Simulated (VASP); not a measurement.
Here is the system:

```xyz
2
Lattice="0.0000 3.1440 3.1440 3.1440 0.0000 3.1440 3.1440 3.1440 0.0000" Properties=species:S:1:pos:R:3 pbc="T T T"
Hg     0.0000     0.0000     0.0000
Se     1.5720     1.5720     1.5720
```

All values below come from AM05 GGA, VASP's PBE PAW potentials (set 64) (plane waves; VASP). Settings: 520 eV cut-off, 10×10×10 Γ-centred mesh, first-order Methfessel-Paxton smearing of 0.10 eV, potentials Hg Se.

### Question
Give the stress tensor in GPa (positive for a compressed cell).

### Answer

```
-2.43   0.00   0.00
 0.00  -2.43   0.00
 0.00   0.00  -2.43
```
The pressure is its mean diagonal, -2.43 GPa.

The compound is HgSe in the zinc blende structure. This cell is one point of a volume scan, at 1.06 of the reference volume.
